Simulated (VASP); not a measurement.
Level of theory: PBEsol GGA, VASP's PBE PAW potentials (set 64) (plane waves; VASP 6.6.1).

A VASP calculation is set up with these files.

INCAR:
```
SYSTEM=K
LWAVE=.FALSE.
LORBIT=11   # lm-projected
ICHARG=11   # fixed density
LASPH=.TRUE.
LCHARG=.FALSE.
SIGMA=0.05
ENCUT=400   # plane-wave cut-off (eV)
ISMEAR=0
EDIFF=1E-7
GGA=PS   # PBEsol
NELM=100   # most electronic steps
LREAL=.FALSE.
ALGO=Normal   # blocked Davidson
PREC=Accurate
```

File POSCAR:
```
K
1.0
 -2.6061491412   2.6061491412   2.6061491412
  2.6061491412  -2.6061491412   2.6061491412
  2.6061491412   2.6061491412  -2.6061491412
K
1
direct
  0.0000000000   0.0000000000   0.0000000000
```

**KPOINTS**
```
k-points along high-symmetry lines
15
Line-mode
Reciprocal
  0.000000   0.000000   0.000000 ! GAMMA
  0.500000  -0.500000   0.500000 ! H

  0.500000  -0.500000   0.500000 ! H
  0.000000  -0.000000   0.500000 ! N

  0.000000  -0.000000   0.500000 ! N
  0.000000   0.000000   0.000000 ! GAMMA

  0.000000   0.000000   0.000000 ! GAMMA
  0.250000   0.250000   0.250000 ! P

  0.250000   0.250000   0.250000 ! P
  0.500000  -0.500000   0.500000 ! H

  0.250000   0.250000   0.250000 ! P
  0.000000  -0.000000   0.500000 ! N
```

POTCAR, in this order: K_sv (PBE.64 set). Program: vasp_std. Read from the step before: CHGCAR.

Output

OUTCAR:
```
 ion  position               nearest neighbor table
   1  0.000  0.000  0.000-
  LATTYP: Found a body centered cubic cell.
 ALAT       =     5.2122982824
 Subroutine PRICEL returns:
 Original cell was already a primitive cell.
 Subroutine GETGRP returns: Found 48 space group operations
The static configuration has the point symmetry O_h .
The dynamic configuration has the point symmetry O_h .
 Subroutine INISYM returns: Found 48 space group operations
   k-points           NKPTS =     90   k-points in BZ     NKDIM =     90   number of bands    NBANDS=      8
   number of dos      NEDOS =    301   number of ions     NIONS =      1
   total plane-waves  NPLWV =  27000
   dimension x,y,z NGX =    30 NGY =   30 NGZ =   30
   dimension x,y,z NGXF=    60 NGYF=   60 NGZF=   60
   ions per type =               1
   PREC   = accura    normal or accurate (medium, high low for compatibility)
   ISTART =      0    job   : 0-new  1-cont  2-samecut
   ICHARG =     11    charge: 1-file 2-atom 10-const
   ISPIN  =      1    spin polarized calculation?
   LNONCOLLINEAR =      F non collinear calculations
   LSORBIT =      F    spin-orbit coupling
   INIWAV =      1    electr: 0-lowe 1-rand  2-diag
   ENCUT  =  400.0 eV  29.40 Ry    5.42 a.u.   7.36  7.36  7.36*2*pi/ulx,y,z
   NELM   =    100;   NELMIN=  2; NELMDL= -5     # of ELM steps
   EDIFF  = 0.1E-06   stopping-criterion for ELM
   LREAL  =      F    real-space projection
   NLSPLINE    = F    spline interpolate recip. space projectors
   LMAXMIX     =    2 max onsite mixed and CHGCAR
   VOSKOWN=      0    Vosko Wilk Nusair interpolation
   EDIFFG = 0.1E-05   stopping-criterion for IOM
   NSW    =      0    number of steps for IOM
   NBLOCK =      1;   KBLOCK =      1    inner block; outer block
   IBRION =     -1    ionic relax: 0-MD 1-quasi-New 2-CG
   NFREE  =      0    steps in history (QN), initial steepest desc. (CG)
   ISIF   =      2    stress and relaxation
   ISYM   =      2    0-nonsym 1-usesym 2-fastsym
   TEIN   =    0.0    initial temperature
   TEBEG  =    0.0;   TEEND  =   0.0 temperature during run
   SMASS  =  -3.00    Nose mass-parameter (am)
...
```

**OSZICAR**
```
       N       E                     dE             d eps       ncg     rms          rms(c)
DAV:   1     0.367612517523E+02    0.36761E+02   -0.33116E+03  1440   0.709E+02
DAV:   2    -0.231399168655E+00   -0.36993E+02   -0.36802E+02  1448   0.192E+02
DAV:   3    -0.122586353946E+01   -0.99446E+00   -0.99286E+00  2304   0.285E+01
DAV:   4    -0.124562801983E+01   -0.19764E-01   -0.19762E-01  2216   0.328E+00
DAV:   5    -0.124585606055E+01   -0.22804E-03   -0.22804E-03  2328   0.216E-01
DAV:   6    -0.124585853243E+01   -0.24719E-05   -0.24719E-05  2232   0.144E-02
DAV:   7    -0.124585853735E+01   -0.49165E-08   -0.48862E-08  2408   0.875E-04
   1 F= -.12458585E+01 E0= -.12453272E+01  d E =-.106275E-02
```

### OUTCAR
```
 val. band max:        0.4323305588   @ k =   0.0536   0.0536   0.4464

 cond. band min:       0.4899000611   @ k =   0.0714   0.0714   0.4286



 k-point     1 :       0.0000    0.0000    0.0000
  band No.  band energies     occupation
      1     -32.0546      2.00000
      2     -15.5610      2.00000
      3     -15.5610      2.00000
      4     -15.5610      2.00000
      5      -2.2980      2.00000
      6       4.2479      0.00000
      7       4.2479      0.00000
      8       4.2480      0.00000

 k-point     2 :       0.0357   -0.0357    0.0357
  band No.  band energies     occupation
      1     -32.0545      2.00000
      2     -15.5623      2.00000
      3     -15.5617      2.00000
      4     -15.5617      2.00000
      5      -2.2651      2.00000
      6       4.2102      0.00000
      7       4.2102      0.00000
      8       4.2676      0.00000

 k-point     3 :       0.0714   -0.0714    0.0714
  band No.  band energies     occupation
      1     -32.0541      2.00000
      2     -15.5662      2.00000
      3     -15.5636      2.00000
      4     -15.5636      2.00000
      5      -2.1671      2.00000
      6       4.1085      0.00000
      7       4.1086      0.00000
      8       4.3261      0.00000

 k-point     4 :       0.1071   -0.1071    0.1071
  band No.  band energies     occupation
      1     -32.0535      2.00000
      2     -15.5721      2.00000
      3     -15.5668      2.00000
      4     -15.5668      2.00000
      5      -2.0056      2.00000
      6       3.9699      0.00000
      7       3.9699      0.00000
      8       4.3875      0.00000

 k-point     5 :       0.1429   -0.1429    0.1429
  band No.  band energies     occupation
      1     -32.0527      2.00000
      2     -15.5794      2.00000
      3     -15.5711      2.00000
      4     -15.5711      2.00000
      5      -1.7832      2.00000
      6       3.8213      0.00000
      7       3.8213      0.00000
      8       3.9621      0.00000
...
```

The density is held fixed in this step, so its total energy and stress have no physical meaning.

The crystal is K in the bcc structure, relaxed first. It is a metal: the printed valence band maximum and conduction band minimum are only the levels on either side of this run's own Fermi level, and the space between them is no band gap. That Fermi level and the occupations come from the k-points of the path alone, not from a mesh over the whole zone, and here it lies too high: the crystal's true Fermi level has to be taken from the self-consistent run on a mesh.
